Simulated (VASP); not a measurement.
# CdS (R3m) in VASP: a series of runs, part 2 of 2

VASP 6.6.1.

## (3) Single point, LDA

This run uses another cell than the first one, of 26.20 Å³/atom, 1.063 times its volume.

INCAR

```
SYSTEM = CdS
  PREC = Accurate
  ENCUT = 520
  EDIFF = 1E-6
  ISMEAR = 0
  SIGMA = 0.01
  LREAL = .False.
  LASPH = .True.
  NELM = 80
  ALGO = Normal
  ISIF = 2
  LWAVE = .False.
  LCHARG = .False.
  GGA = CA
  NBANDS = 36
```

KPOINTS

```
Automatic mesh
0
Gamma
  6 6 4
  0 0 0
```

POSCAR

```
CdS
1.0
    4.2000000000      0.0000000000      0.0000000000
   -2.1000000000      3.6373066959      0.0000000000
    0.0000000000      0.0000000000     10.2887492110
Cd S
3 3
Direct
    0.0000000000      0.0000000000      0.0000000000
    0.3333333333      0.6666666667      0.3333333333
    0.6666666667      0.3333333333      0.6666666667
    0.0000000000      0.0000000000      0.2500000000
    0.3333333333      0.6666666667      0.5833333333
    0.6666666667      0.3333333333      0.9166666667
```

Potentials or basis: VASP PAW LDA potentials, release 64 (Cd, S).

Started as:

```sh
cat potpaw_LDA.64/Cd/POTCAR potpaw_LDA.64/S/POTCAR > POTCAR
mpirun -np 1 vasp_std > vasp.out
```

OUTCAR:

```text
SYSTEM = CdS
   PREC = Accurate
   ENCUT = 520
   EDIFF = 1E-6
   ISMEAR = 0
   LREAL = .False.
   LASPH = .True.
   NELM = 80
   ISIF = 2
   GGA = CA

 ion  position               nearest neighbor table
   1  0.000  0.000  0.000-   6 2.57   6 2.57   6 2.57   4 2.57
   2  0.333  0.667  0.333-   4 2.57   4 2.57   4 2.57   5 2.57
   3  0.667  0.333  0.667-   5 2.57   5 2.57   5 2.57   6 2.57
   4  0.000  0.000  0.250-   2 2.57   2 2.57   2 2.57   1 2.57
   5  0.333  0.667  0.583-   3 2.57   3 2.57   3 2.57   2 2.57
   6  0.667  0.333  0.917-   1 2.57   1 2.57   1 2.57   3 2.57

  LATTYP: Found a hexagonal cell.
 ALAT       =     4.2000000000
 C/A-ratio  =     2.4497021931

  Lattice vectors:

 A1 = (   4.2000000000,   0.0000000000,   0.0000000000)
 A2 = (  -2.1000000000,   3.6373066959,   0.0000000000)
 A3 = (   0.0000000000,   0.0000000000,  10.2887492110)

Analysis of symmetry for initial positions (statically):
=====================================================================
 Subroutine PRICEL returns following result:

  LATTYP: Found a trigonal (rhomboedric) cell.
 ALAT       =     4.2002428540
 COS(alpha) =     0.5000578174

  Lattice vectors:

 A1 = (   2.0999999998,  -1.2124355652,   3.4295830700)
 A2 = (  -0.0000000002,   2.4248711307,   3.4295830700)
 A3 = (  -2.0999999996,  -1.2124355655,   3.4295830710)

   3 primitive cells build up your supercell.

 Routine SETGRP: Setting up the symmetry group for a
 hexagonal supercell.

 Subroutine GETGRP returns: Found  6 space group operations
 (whereof  6 operations were pure point group operations)
 out of a pool of 24 trial point group operations.

The static configuration has the point symmetry C_3v.

Analysis of symmetry for dynamics (positions and initial velocities):
=====================================================================
 Subroutine PRICEL returns following result:

[... 140 lines left out ...]
  Fermi-wavevector in a.u.,A,eV,Ry     =   1.146592  2.166744 17.887208  1.314673
  Thomas-Fermi vector in A             =   2.283275
   LORBIT       =      0    0 simple, 1 ext, 2 COOP (PROOUT), +10 PAW based schemes
   GGA     = CA    functional components
   LHFCALC =     F    Hartree Fock is set to
   AEXX    =    0.0000 exact exchange contribution
   IVDW    =     0    specifies the selected vdW correction
   LEPSILON=     F    determine dielectric tensor
   LRPA    =     F    only Hartree local field effects (RPA)
 non-spin polarized calculation
 Gauss-broadening in eV      SIGMA  =   0.01
  energy-cutoff  :      520.00
  volume of cell :      157.18
 maximum number of plane-waves:      4260
 NGX is ok and might be reduce to    32
   NGX = 15   NGY = 15   NGZ = 39

 number of electron      54.0000005 magnetization

 Free energy of the ion-electron system (eV)
  ---------------------------------------------------
  ext. energy  EPLUGINS =         0.00000000
  ---------------------------------------------------
  free energy    TOTEN  =       -22.01124582 eV

  energy without entropy =      -22.01124582  energy(sigma->0) =      -22.01124582

 E-fermi :   0.7171     XC(G=0):  -9.3412

 val. band max:        0.6695573949   @ k =   0.0000   0.0000   0.0000
 cond. band min:       1.4408321376   @ k =   0.0000   0.0000   0.0000
 fundamental gap:      0.7712747427
 Fermi energy:         0.7170940686

 k-point     1 :       0.0000    0.0000    0.0000
  band No.  band energies     occupation
      1     -11.3653      2.00000
      2     -11.0706      2.00000
      3     -11.0706      2.00000
      4      -6.9217      2.00000
      5      -6.9215      2.00000
      6      -6.9215      2.00000
[... 925 lines left out ...]
     35       7.4212      0.00000
     36       7.4212      0.00000

------------------------ aborting loop because EDIFF is reached ----------------------------------------

  FORCE on cell =-STRESS in cart. coord.  units (eV):
  Direction    XX          YY          ZZ          XY          YZ          ZX
  --------------------------------------------------------------------------------------
  -------------------------------------------------------------------------------------
  Total       -4.6966244     -4.6966244     -4.7266955      0.0000000     -0.0000000      0.0000000
  in kB      -47.8745406    -47.8745406    -48.1810666      0.0000000     -0.0000000      0.0000000
  external PRESSURE =     -47.9767159 kB  Pullay stress =       0.0000000 kB

 VOLUME and BASIS-vectors are now :
 -----------------------------------------------------------------------------
  energy-cutoff  :      520.00
  volume of cell :      157.18
      direct lattice vectors                 reciprocal lattice vectors
     4.200000000  0.000000000  0.000000000     0.238095238  0.137464350  0.000000000
    -2.100000000  3.637306696  0.000000000     0.000000000  0.274928700  0.000000000
     0.000000000  0.000000000 10.288749211     0.000000000  0.000000000  0.097193544

 POSITION                                       TOTAL-FORCE (eV/Angst)
 -----------------------------------------------------------------------------------
      0.00000      0.00000      0.00000        -0.000000      0.000000      0.001314
     -0.00000      2.42487      3.42958        -0.000000      0.000000      0.001314
      2.10000      1.21244      6.85917        -0.000000      0.000000      0.001314
      0.00000      0.00000      2.57219         0.000000     -0.000000     -0.001314
     -0.00000      2.42487      6.00177         0.000000     -0.000000     -0.001314
      2.10000      1.21244      9.43135         0.000000     -0.000000     -0.001314
 -----------------------------------------------------------------------------------
    total drift:                                0.000000     -0.000000     -0.000040

  FREE ENERGIE OF THE ION-ELECTRON SYSTEM (eV)
  ---------------------------------------------------
  free  energy   TOTEN  =       -22.0112458189 eV

  energy  without entropy=      -22.0112458189  energy(sigma->0) =      -22.01124582
```

OSZICAR:

```text
N       E                     dE             d eps       ncg     rms          rms(c)
DAV:   1     0.386535110458E+03    0.38654E+03   -0.26184E+04  1736   0.137E+03
DAV:   2     0.242017597085E+01   -0.38411E+03   -0.37216E+03  1864   0.345E+02
DAV:   3    -0.232476505386E+02   -0.25668E+02   -0.25504E+02  2036   0.876E+01
DAV:   4    -0.235711265174E+02   -0.32348E+00   -0.32312E+00  2012   0.959E+00
DAV:   5    -0.235762736324E+02   -0.51471E-02   -0.51464E-02  2084   0.119E+00    0.124E+01
DAV:   6    -0.220802153838E+02    0.14961E+01   -0.30938E+00  2212   0.149E+01    0.981E+00
DAV:   7    -0.220346895790E+02    0.45526E-01   -0.98020E-01  1936   0.457E+00    0.397E+00
DAV:   8    -0.220139236653E+02    0.20766E-01   -0.15989E-01  1936   0.308E+00    0.603E-01
DAV:   9    -0.220115294140E+02    0.23943E-02   -0.25236E-02  2196   0.160E+00    0.167E-01
DAV:  10    -0.220112200942E+02    0.30932E-03   -0.13378E-03  2128   0.325E-01    0.103E-01
DAV:  11    -0.220112313264E+02   -0.11232E-04   -0.11780E-04  2008   0.561E-02    0.985E-02
DAV:  12    -0.220112786562E+02   -0.47330E-04   -0.12118E-04  1952   0.857E-02    0.109E-01
DAV:  13    -0.220112460149E+02    0.32641E-04   -0.76618E-05  1916   0.545E-02    0.293E-02
DAV:  14    -0.220112458189E+02    0.19602E-06   -0.17267E-06  1540   0.806E-03
   1 F= -.22011246E+02 E0= -.22011246E+02  d E =-.144311E-13
```

stdout:

```text
POSCAR found type information on POSCAR CdS
 POSCAR found :  2 types and       6 ions
 scaLAPACK will be used
 LDA part: xc-table for (Slater(with rela. corr.)+CA(PZ))
 , standard interpolation
 POSCAR, INCAR and KPOINTS ok, starting setup
 FFT: planning ... GRIDC
 FFT: planning ... GRID_SOFT
 FFT: planning ... GRID
 WAVECAR not read
 entering main loop
```

Run time: 1.8 min. Hardware: 1 thread of Intel Xeon Platinum 8259CL at 2.50GHz (Skylake/Cascade Lake), shared host; peak memory 0.28 GiB.

What came out:

```yaml
Free_energy: -22.0112 eV
Pressure: -4.8 GPa
Band_gap_on_the_k_mesh: 0.77 eV
```
